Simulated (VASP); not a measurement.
# Mesh, vacuum, cutoff and functional for Pb(110)

Aim: find which settings matter for a slab model of Pb(110), and what they cost.

Calculated with VASP 6.6.1; PBEsol; plane waves and PAW (Pb), in the first sound run; inputs show where later runs differ.

Most raw output is cut from this account.

## Step 1: Set-up

The cell holds 7 atoms: 7 Pb. Cell: a = 4.950 Å, b = 3.500 Å, c = 28.501 Å, α = 90.0°, β = 90.0°, γ = 90.0°. Vacuum lies along c.

## Step 2: The base run

The base run sets the number that all others are held against.

Contents of INCAR:

```
SYSTEM = Pb
PREC = Normal
ENCUT = 350
EDIFF = 1E-06
NELM = 120
ISMEAR = 1
SIGMA = 0.1
LREAL = .FALSE.
ALGO = Normal
GGA = PS
NBANDS = 21
LORBIT = 11
LWAVE = .FALSE.
LCHARG = .FALSE.
KPAR = 4
IDIPOL = 3
LDIPOL = .TRUE.
DIPOL = 0.5 0.5 0.5
LVHAR = .TRUE.
LVACPOTAV = .TRUE.
NEDOS = 1500
```

Contents of POSCAR:

```
Pb
1.0
    4.9500000000      0.0000000000      0.0000000000
    0.0000000000      3.5001785669      0.0000000000
    0.0000000000      0.0000000000     28.5005357006
Pb
7
Direct
    0.0000000000      0.0000000000      0.3157835381
    0.5000000000      0.5000000000      0.3771890254
    0.0000000000      0.0000000000      0.4385945127
    0.5000000000      0.5000000000      0.5000000000
    0.0000000000      0.0000000000      0.5614054873
    0.5000000000      0.5000000000      0.6228109746
    0.0000000000      0.0000000000      0.6842164619
```

Contents of KPOINTS:

```
Automatic mesh
0
Gamma
5 7 1
0 0 0
```

PAW data sets: Pb (PBE family, release 64).

Command:

```sh
$ mpirun -np 4 vasp_std
```

The job ended after 22 s (4 MPI ranks of AMD EPYC 7R43, shared host; peak memory 0.88 GiB; 82 s of CPU time).

The PAW data sets were made with PBE, which is usual practice but a small mismatch for other functionals. The data set Pb keeps the semicore shell frozen, which is cheaper and a little less accurate.

This step gave:

```yaml
electronic_cycles: 21
electrons: 28
free_energy_toten: -26.87 eV
energy_at_zero_smearing: -26.87 eV
fermi_energy: -0.0812 eV
metallic: yes
dipole_moment: 0, 0, 0 e·Å
vacuum_levels: 3.679, 3.679 eV
work_functions_of_the_upper_and_lower_face: 3.760, 3.760 eV
highest_filled_level_below_the_vacuum: 3.760 eV
```

The planar average of the electrostatic potential oscillates, so the rows of the table below give means over windows of 1.73 Å about each position, cut where the curve ends. Its maxima inside the range that stand out by 2 % of the span (Å: eV): 9.9: -4.24, 11.6: -4.29, 13.4: -4.32, 15.1: -4.32, 16.9: -4.29, 18.6: -4.24. Its minima: 9.1: -5.19, 10.8: -5.37, 12.5: -5.51, 14.2: -5.46, 16.0: -5.51, 17.7: -5.37, 19.4: -5.19.

Zero at the Fermi level. Table of planar average of the electrostatic potential by height; means over each step:

```tsv
height (Å)	planar average of the electrostatic potential (eV)
0.86	3.77
2.59	3.76
4.32	3.76
6.05	3.71
7.78	1.07
9.51	-4.60
11.24	-4.75
12.97	-4.82
14.70	-4.80
16.43	-4.81
18.16	-4.72
19.89	-2.76
21.62	3.45
23.35	3.75
25.08	3.76
26.81	3.77
```

Density of states in the PAW spheres, an atom over height of the layer and energy from the Fermi level.

Values in states/eV, 22 rows by 7 columns, each cell a mean:
```
0.37 0.14 0.30 0.20 0.30 0.14 0.37
0.65 0.38 0.36 0.36 0.36 0.38 0.65
0.49 0.37 0.34 0.36 0.34 0.37 0.49
0.48 0.40 0.26 0.25 0.26 0.40 0.48
0.21 0.27 0.26 0.21 0.26 0.27 0.21
0.58 0.60 0.53 0.54 0.53 0.60 0.58
0.53 0.63 0.56 0.55 0.56 0.63 0.53
0.30 0.45 0.50 0.53 0.50 0.45 0.30
0.18 0.32 0.42 0.41 0.42 0.32 0.18
0.13 0.26 0.33 0.33 0.33 0.26 0.13
0.05 0.09 0.13 0.15 0.13 0.09 0.05
0.01 0.03 0.06 0.07 0.06 0.03 0.01
0.00 0.00 0.00 0.00 0.00 0.00 0.00
0.00 0.00 0.00 0.00 0.00 0.00 0.00
0.00 0.00 0.00 0.00 0.00 0.00 0.00
0.00 0.00 0.00 0.00 0.00 0.00 0.00
0.00 0.00 0.00 0.00 0.00 0.00 0.00
0.00 0.01 0.01 0.00 0.01 0.01 0.00
0.19 0.33 0.31 0.33 0.31 0.33 0.19
0.50 0.51 0.51 0.50 0.51 0.51 0.50
0.81 0.98 0.65 0.64 0.65 0.98 0.81
0.68 0.49 0.54 0.70 0.54 0.49 0.68
```
Columns: height of the layer (Å) from 9 to 19.5; rows upwards: energy from the Fermi level (eV) from -7.9 to 0.5.

Force by atom:

```tsv
atom	x (eV/Å)	y (eV/Å)	z (eV/Å)	size
Pb1	0.000	0.000	0.431	0.431
Pb2	0.000	0.000	-0.326	0.326
Pb3	0.000	0.000	-0.057	0.057
Pb4	0.000	0.000	0.000	0.000
Pb5	0.000	0.000	0.057	0.057
Pb6	0.000	0.000	0.326	0.326
Pb7	0.000	0.000	-0.431	0.431
```

The highest filled level lies 3.76 eV below the vacuum at the upper face.

The map of layer states is cut here 0.5 eV above the Fermi level, so it leaves out the states above that.

## Step 3: Another mesh, mesh points along a 2, k-mesh 2×2×1

The mesh decides how well the Fermi level or the band edge is found.

Changes to INCAR since step 2:

```diff
@@ -14,3 +14,3 @@
 LCHARG = .FALSE.
-KPAR = 4
+NCORE = 4
 IDIPOL = 3
@@ -20,2 +20 @@
 LVACPOTAV = .TRUE.
-NEDOS = 1500
```

POSCAR is that of step 2.

Contents of KPOINTS:

```
Automatic mesh
0
Gamma
2 2 1
0 0 0
```

Command:

```sh
$ mpirun -np 4 vasp_std
```

Run time: 7.6 s. Hardware: 4 MPI ranks; peak memory 0.42 GiB; 28 s of CPU time.

This step gave:

```yaml
electronic_cycles: 23
free_energy_toten: -29.58 eV
energy_at_zero_smearing: -29.58 eV
fermi_energy: -0.1112 eV
vacuum_levels: 3.827, 3.827 eV
work_functions_of_the_upper_and_lower_face: 3.938, 3.938 eV
highest_filled_level_below_the_vacuum: 3.938 eV
```

Force by atom:

```tsv
atom	x (eV/Å)	y (eV/Å)	z (eV/Å)	size
Pb1	0.000	0.000	-0.049	0.049
Pb2	0.000	0.000	-0.453	0.453
Pb3	0.000	0.000	0.340	0.340
Pb4	0.000	0.000	0.000	0.000
Pb5	0.000	0.000	-0.340	0.340
Pb6	0.000	0.000	0.453	0.453
Pb7	0.000	0.000	0.049	0.049
```

Against the base run its depth below the vacuum changes by +0.18 eV and the energy by -387.2 meV an atom.

## Step 4: Another mesh, mesh points along a 3, k-mesh 3×4×1

INCAR is that of step 3.

POSCAR is that of step 3.

Contents of KPOINTS:

```
Automatic mesh
0
Gamma
3 4 1
0 0 0
```

Command:

```sh
$ mpirun -np 4 vasp_std
```

The job ended after 12 s (4 MPI ranks; peak memory 0.45 GiB; 47 s of CPU time).

Against the base run its depth below the vacuum changes by -0.22 eV and the energy by +61.7 meV an atom.

## Step 5: Another mesh, mesh points along a 8, k-mesh 8×10×1

Changes to INCAR since step 4:

```diff
@@ -14,3 +14,3 @@
 LCHARG = .FALSE.
-NCORE = 4
+KPAR = 4
 IDIPOL = 3
```

POSCAR is that of step 4.

Contents of KPOINTS:

```
Automatic mesh
0
Gamma
8 10 1
0 0 0
```

Command:

```sh
$ mpirun -np 4 vasp_std
```

It took 52 s on 4 MPI ranks; peak memory 1.1 GiB.

Against the base run its depth below the vacuum changes by +0.00 eV and the energy by +0.1 meV an atom.

## Step 6: Side by side

Times are for 4 MPI ranks of AMD EPYC 7R43, shared host. The series side by side:

```tsv
no.	mesh points along a	highest filled level below the vacuum (eV)	energy at zero smearing (eV)	time	memory (GiB)
1	2	3.938	-29.58	7.6 s	0.42
2	3	3.544	-26.44	12 s	0.45
3	8	3.764	-26.87	52 s	1.1
```

## Step 7: Another vacuum, vacuum width 5

Too little vacuum lets the faces of neighbouring images overlap, and too much only costs plane waves.

INCAR is that of step 5.

Contents of POSCAR:

```
Pb
1.0
    4.9500000000      0.0000000000      0.0000000000
    0.0000000000      3.5001785669      0.0000000000
    0.0000000000      0.0000000000     15.5005357006
Pb
7
Direct
    0.0000000000      0.0000000000      0.1612847484
    0.5000000000      0.5000000000      0.2741898322
    0.0000000000      0.0000000000      0.3870949161
    0.5000000000      0.5000000000      0.5000000000
    0.0000000000      0.0000000000      0.6129050839
    0.5000000000      0.5000000000      0.7258101678
    0.0000000000      0.0000000000      0.8387152516
```

Contents of KPOINTS:

```
Automatic mesh
0
Gamma
5 7 1
0 0 0
```

Command:

```sh
$ mpirun -np 4 vasp_std
```

It took 10 s on 4 MPI ranks; peak memory 0.6 GiB.

This step gave:

```
electronic cycles       : 19
free energy (TOTEN)     : -26.94 eV
energy at zero smearing : -26.94 eV
Fermi energy            : 3.071 eV
```

Force by atom:

```tsv
atom	x (eV/Å)	y (eV/Å)	z (eV/Å)	size
Pb1	0.000	0.000	0.303	0.303
Pb2	0.000	0.000	-0.346	0.346
Pb3	0.000	0.000	-0.025	0.025
Pb4	0.000	0.000	0.000	0.000
Pb5	0.000	0.000	0.025	0.025
Pb6	0.000	0.000	0.346	0.346
Pb7	0.000	0.000	-0.303	0.303
```

The program found no flat vacuum in this gap and printed no vacuum level, so no level below the vacuum can be given.

## Step 8: Another vacuum, vacuum width 8

INCAR is that of step 7.

Contents of POSCAR:

```
Pb
1.0
    4.9500000000      0.0000000000      0.0000000000
    0.0000000000      3.5001785669      0.0000000000
    0.0000000000      0.0000000000     18.5005357006
Pb
7
Direct
    0.0000000000      0.0000000000      0.2162099555
    0.5000000000      0.5000000000      0.3108066370
    0.0000000000      0.0000000000      0.4054033185
    0.5000000000      0.5000000000      0.5000000000
    0.0000000000      0.0000000000      0.5945966815
    0.5000000000      0.5000000000      0.6891933630
    0.0000000000      0.0000000000      0.7837900445
```

KPOINTS is that of step 7.

Command:

```sh
$ mpirun -np 4 vasp_std
```

Elapsed: 12 s, on 4 MPI ranks; peak memory 0.69 GiB.

The program found no flat vacuum in this gap and printed no vacuum level, so no level below the vacuum can be given.

## Step 9: Another vacuum, vacuum width 24

INCAR is that of step 8.

Contents of POSCAR:

```
Pb
1.0
    4.9500000000      0.0000000000      0.0000000000
    0.0000000000      3.5001785669      0.0000000000
    0.0000000000      0.0000000000     34.5005357006
Pb
7
Direct
    0.0000000000      0.0000000000      0.3478206862
    0.5000000000      0.5000000000      0.3985471241
    0.0000000000      0.0000000000      0.4492735621
    0.5000000000      0.5000000000      0.5000000000
    0.0000000000      0.0000000000      0.5507264379
    0.5000000000      0.5000000000      0.6014528759
    0.0000000000      0.0000000000      0.6521793138
```

KPOINTS is that of step 8.

Command:

```sh
$ mpirun -np 4 vasp_std
```

Wall time 30 s (4 MPI ranks); peak memory 0.99 GiB.

Against the base run its depth below the vacuum changes by -0.00 eV and the energy by -0.1 meV an atom.

## Step 10: Side by side

Times are for 4 MPI ranks of AMD EPYC 7R43, shared host. The runs compared:

```tsv
no.	vacuum width	electronic cycles	pressure (GPa)	time	memory (GiB)
1	5	19	-2.012	10 s	0.6
2	8	18	-1.567	12 s	0.69
3	24	28	-0.8377	30 s	0.99
```

## Step 11: A lower cutoff, ENCUT 210

A lower cutoff is cheaper, and the test is whether a potential difference survives it better than the total energy.

Changes to INCAR since step 9:

```diff
@@ -2,3 +2,3 @@
 PREC = Normal
-ENCUT = 350
+ENCUT = 210
 EDIFF = 1E-06
```

Contents of POSCAR:

```
Pb
1.0
    4.9500000000      0.0000000000      0.0000000000
    0.0000000000      3.5001785669      0.0000000000
    0.0000000000      0.0000000000     28.5005357006
Pb
7
Direct
    0.0000000000      0.0000000000      0.3157835381
    0.5000000000      0.5000000000      0.3771890254
    0.0000000000      0.0000000000      0.4385945127
    0.5000000000      0.5000000000      0.5000000000
    0.0000000000      0.0000000000      0.5614054873
    0.5000000000      0.5000000000      0.6228109746
    0.0000000000      0.0000000000      0.6842164619
```

KPOINTS is that of step 9.

Command:

```sh
$ mpirun -np 4 vasp_std
```

The job ended after 11 s (4 MPI ranks; peak memory 0.56 GiB; 43 s of CPU time).

This step gave:

```yaml
energy_at_zero_smearing: -26.86 eV
fermi_energy: -0.0787 eV
vacuum_levels: 3.678, 3.678 eV
work_functions_of_the_upper_and_lower_face: 3.757, 3.757 eV
highest_filled_level_below_the_vacuum: 3.757 eV
```

Against the base run its depth below the vacuum changes by -0.00 eV and the energy by +0.4 meV an atom.

## Step 12: A lower cutoff, ENCUT 280

Changes to INCAR since step 11:

```diff
@@ -2,3 +2,3 @@
 PREC = Normal
-ENCUT = 210
+ENCUT = 280
 EDIFF = 1E-06
```

POSCAR is that of step 11.

KPOINTS is that of step 11.

Command:

```sh
$ mpirun -np 4 vasp_std
```

Wall time 14 s (4 MPI ranks); peak memory 0.65 GiB; 52 s of CPU time.

This step gave:

```yaml
electronic_cycles: 21
energy_at_zero_smearing: -26.87 eV
fermi_energy: -0.0811 eV
work_functions_of_the_upper_and_lower_face: 3.759, 3.759 eV
highest_filled_level_below_the_vacuum: 3.759 eV
```

Against the base run its depth below the vacuum changes by -0.00 eV and the energy by +0.1 meV an atom.

## Step 13: Another smearing width, SIGMA 0.02

The width trades sharpness at the Fermi level against the mesh needed.

Changes to INCAR since step 12:

```diff
@@ -2,3 +2,3 @@
 PREC = Normal
-ENCUT = 280
+ENCUT = 350
 EDIFF = 1E-06
@@ -6,3 +6,3 @@
 ISMEAR = 1
-SIGMA = 0.1
+SIGMA = 0.02
 LREAL = .FALSE.
```

POSCAR is that of step 12.

KPOINTS is that of step 12.

Command:

```sh
$ mpirun -np 4 vasp_std
```

Run time: 22 s. Hardware: 4 MPI ranks; peak memory 0.88 GiB; 86 s of CPU time.

Numbers from this step:

| Item | Value |
| --- | --- |
| electronic cycles | 23 |
| free energy (TOTEN) | -26.86 eV |
| energy at zero smearing | -26.86 eV |
| Fermi energy | -0.0739 eV |
| vacuum levels | 3.681, 3.681 eV |
| work functions of the upper and lower face | 3.755, 3.755 eV |
| highest filled level below the vacuum | 3.755 eV |

Against the base run its depth below the vacuum changes by -0.01 eV and the energy by +0.6 meV an atom.

## Step 14: Another smearing width, SIGMA 0.4

Changes to INCAR since step 13:

```diff
@@ -6,3 +6,3 @@
 ISMEAR = 1
-SIGMA = 0.02
+SIGMA = 0.4
 LREAL = .FALSE.
```

POSCAR is that of step 13.

KPOINTS is that of step 13.

Command:

```sh
$ mpirun -np 4 vasp_std
```

It took 21 s on 4 MPI ranks; peak memory 0.87 GiB.

Numbers from this step:

```yaml
electronic_cycles: 21
free_energy_toten: -26.88 eV
energy_at_zero_smearing: -26.88 eV
fermi_energy: -0.0786 eV
vacuum_levels: 3.683, 3.683 eV
work_functions_of_the_upper_and_lower_face: 3.762, 3.762 eV
highest_filled_level_below_the_vacuum: 3.762 eV
```

Against the base run its depth below the vacuum changes by +0.00 eV and the energy by -1.6 meV an atom.

## Step 15: Another level, functional LDA, disp none

This step: LDA; plane waves and PAW (Pb) (VASP 6.6.1).

Beside the numerical settings stands the choice of exchange and correlation.

Changes to INCAR since step 14:

```diff
@@ -6,6 +6,6 @@
 ISMEAR = 1
-SIGMA = 0.4
+SIGMA = 0.1
 LREAL = .FALSE.
 ALGO = Normal
-GGA = PS
+GGA = CA
 NBANDS = 21
```

POSCAR is that of step 14.

KPOINTS is that of step 14.

Command:

```sh
$ mpirun -np 4 vasp_std
```

The job ended after 23 s (4 MPI ranks; peak memory 0.75 GiB; 86 s of CPU time).

The PAW data sets were made with PBE, though LDA sets exist; this is a small mismatch.

Numbers from this step:

```
electronic cycles                          : 27
free energy (TOTEN)                        : -28.52 eV
energy at zero smearing                    : -28.52 eV
Fermi energy                               : -0.2676 eV
vacuum levels                              : 3.713, 3.713 eV
work functions of the upper and lower face : 3.981, 3.981 eV
highest filled level below the vacuum      : 3.981 eV
```

Force by atom:

```tsv
atom	x (eV/Å)	y (eV/Å)	z (eV/Å)	size
Pb1	0.000	0.000	0.546	0.546
Pb2	0.000	0.000	-0.315	0.315
Pb3	0.000	0.000	-0.055	0.055
Pb4	0.000	0.000	0.000	0.000
Pb5	0.000	0.000	0.055	0.055
Pb6	0.000	0.000	0.315	0.315
Pb7	0.000	0.000	-0.546	0.546
```

Against the base run its depth below the vacuum changes by +0.22 eV.

## Step 16: Another level, functional PBE, disp none

This step: PBE; plane waves and PAW (Pb) (VASP 6.6.1).

Changes to INCAR since step 15:

```diff
@@ -9,3 +9,3 @@
 ALGO = Normal
-GGA = CA
+GGA = PE
 NBANDS = 21
```

POSCAR is that of step 15.

KPOINTS is that of step 15.

Command:

```sh
$ mpirun -np 4 vasp_std
```

Wall time 25 s (4 MPI ranks); peak memory 0.89 GiB.

Against the base run its depth below the vacuum changes by -0.08 eV.

## Step 17: Another level, functional RPBE, disp none

This step: RPBE; plane waves and PAW (Pb) (VASP 6.6.1).

Changes to INCAR since step 16:

```diff
@@ -9,3 +9,3 @@
 ALGO = Normal
-GGA = PE
+GGA = RP
 NBANDS = 21
```

POSCAR is that of step 16.

KPOINTS is that of step 16.

Command:

```sh
$ mpirun -np 4 vasp_std
```

It took 22 s on 4 MPI ranks; peak memory 0.89 GiB.

Against the base run its depth below the vacuum changes by -0.22 eV.

## Step 18: Another level, functional optB88-vdW, disp nonlocal

This step: optB88-vdW; plane waves and PAW (Pb) (VASP 6.6.1).

Changes to INCAR since step 17:

```diff
@@ -9,3 +9,8 @@
 ALGO = Normal
-GGA = RP
+GGA = BO
+AGGAC = 0
+LUSE_VDW = .TRUE.
+PARAM1 = 0.1833333333
+PARAM2 = 0.22
+LASPH = .TRUE.
 NBANDS = 21
```

POSCAR is that of step 17.

KPOINTS is that of step 17.

Command:

```sh
$ mpirun -np 4 vasp_std
```

Wall time 1.9 min (4 MPI ranks); peak memory 2 GiB.

Against the base run its depth below the vacuum changes by +0.21 eV.

## Step 19: Another level, functional r2SCAN, disp none

This step: r2SCAN; plane waves and PAW (Pb) (VASP 6.6.1).

Changes to INCAR since step 18:

```diff
@@ -9,7 +9,3 @@
 ALGO = Normal
-GGA = BO
-AGGAC = 0
-LUSE_VDW = .TRUE.
-PARAM1 = 0.1833333333
-PARAM2 = 0.22
+METAGGA = R2SCAN
 LASPH = .TRUE.
```

POSCAR is that of step 18.

KPOINTS is that of step 18.

Command:

```sh
$ mpirun -np 4 vasp_std
```

Run time: 97 s. Hardware: 4 MPI ranks; peak memory 0.98 GiB; 6.4 min of CPU time.

Against the base run its depth below the vacuum changes by -0.04 eV.

## Step 20: The series together

Times are for 4 MPI ranks of AMD EPYC 7R43, shared host. The series side by side:

```tsv
no.	functional	highest filled level below the vacuum (eV)	time	memory (GiB)
1	LDA	3.981	23 s	0.75
2	PBE	3.678	25 s	0.89
3	RPBE	3.537	22 s	0.89
4	optB88-vdW	3.971	1.9 min	2.0
5	r2SCAN	3.723	97 s	0.98
```

## Step 21: With spin orbit coupling

This step: PBEsol, spin-orbit coupling; plane waves and PAW (Pb) (VASP 6.6.1).

For heavy elements spin-orbit coupling shifts the highest filled levels.

Changes to INCAR since step 19:

```diff
@@ -9,5 +9,9 @@
 ALGO = Normal
-METAGGA = R2SCAN
+GGA = PS
+LNONCOLLINEAR = .TRUE.
+MAGMOM = 0 0 0 0 0 0 0 0 0 0 0 0 0 0 0 0 0 0 0 0 0
+NBANDS = 42
+GGA_COMPAT = .FALSE.
 LASPH = .TRUE.
-NBANDS = 21
+LSORBIT = .TRUE.
 LORBIT = 11
```

POSCAR is that of step 19.

KPOINTS is that of step 19.

Command:

```sh
$ mpirun -np 4 vasp_ncl
```

Run time: 2.1 min. Hardware: 4 MPI ranks; peak memory 2.5 GiB.

LASPH is switched on together with spin-orbit coupling, so the change from the scalar run holds both.

Numbers from this step:

| Quantity | Value |
| --- | --- |
| electronic cycles | 29 |
| free energy (TOTEN) | -29.21 eV |
| energy at zero smearing | -29.21 eV |
| Fermi energy | -0.1308 eV |
| vacuum levels | 3.646, 3.646 eV |
| work functions of the upper and lower face | 3.777, 3.777 eV |
| highest filled level below the vacuum | 3.777 eV |

Against the base run its depth below the vacuum changes by +0.02 eV.

## Step 22: Cost and result by level

Times are for 4 MPI ranks of AMD EPYC 7R43, shared host. The runs compared:

```tsv
no.	run	electronic cycles	bands	free energy (TOTEN) (eV)	pressure (GPa)	eigenvalues first band	time	memory (GiB)
1	base run	21	21	-26.87	-1.012	2	22 s	0.88
2	series over the cutoff	28	21	-26.87	-1.012	2	11 s	0.56
3	series over the cutoff	21	21	-26.87	-1.012	2	14 s	0.65
4	series over the smearing	23	21	-26.86	-1.012	2	22 s	0.88
5	series over the smearing	21	21	-26.88	-0.9919	2	21 s	0.87
6	with spin orbit coupling	29	42	-29.21	-0.8397	15	2.1 min	2.5
```

## Step 23: All runs together

This step: slab, study of settings, base PBEsol; plane waves and PAW (VASP 6.6.1).

Derived from the runs above.

Numbers from this step:

- highest filled level below the vacuum: 3.760 eV

Energies of other functionals are not comparable and are left out. All runs:

```tsv
change from the base run	level below the vacuum (eV)	shift (eV)	energy change (meV/atom)	core seconds
base	3.76	0	0	88
mesh 2 x 2	3.938	0.178	-387.2	30.4
mesh 3 x 4	3.544	-0.216	61.7	49.6
mesh 8 x 10	3.764	0.004	0.1	208
vacuum 5 A	-	-	-9.9	40.8
vacuum 8 A	-	-	-0.1	47.2
vacuum 24 A	3.756	-0.004	-0.1	120
cutoff 210 eV	3.757	-0.003	0.4	45.6
cutoff 280 eV	3.759	-0.001	0.1	54.4
smearing 0.02 eV	3.755	-0.005	0.6	88
smearing 0.4 eV	3.762	0.001	-1.6	84
LDA	3.981	0.22	-	92
PBE	3.678	-0.082	-	100
RPBE	3.537	-0.224	-	88
optB88-vdW	3.971	0.211	-	452
r2SCAN	3.723	-0.037	-	388
spin-orbit coupling	3.777	0.017	-	516
```

## Step 24: What came out

```
highest filled level below the vacuum : 3.76 eV
```

**Reading.** The base run puts the highest filled level 3.76 eV below the vacuum at the upper face. Among the meshes tried the largest shift is -0.22 eV (mesh 3 x 4, at 0.56 times the cost). The vacuum widths shift it by about 0.01 eV or less. The lower cutoffs shift it by about 0.01 eV or less. The smearing widths shift it by about 0.01 eV or less. With vacuum 5 A and vacuum 8 A no flat vacuum forms, so no level is given there, and the line on vacuum widths holds for the others alone. The functionals span 0.44 eV, from RPBE to LDA. The program warns that it found no field-free region at its default tolerance, also in runs whose level could not be checked against a flat part of the potential; that adds doubt to those levels. The thickness of the slab was not varied, and the small cell can't reconstruct. The run with spin-orbit coupling also switches on LASPH, which the base run lacks. Costs come from a shared host, and the base run also writes a finer density of states, so small ratios mean little. All runs hold the atoms as cut and share one family of PAW data sets, so relaxation and each functional's own lattice are left out. LASPH is on in the runs with optB88-vdW and r2SCAN and off in those with LDA, PBE, PBEsol and RPBE, so these rows differ in more than the functional.

[Lines on the potential files, build, host, timing and source positions are cut from VASP's logs without a mark.]

[Logs are printed without paths, hosts, clocks, repeated set-up lines and the standing remarks that a program may print on its own settings, such as how far it seeks lower states.]

[Hosts, paths, dates, database ids (printed as entryN), source tags and the programs' standing remarks are cut or masked in the printed files.]

[Runs that stopped without an error message from VASP are left out.]

[In band tables of VASP the shares of atoms and orbitals are scaled to a sum of 1 inside the atoms' spheres.]
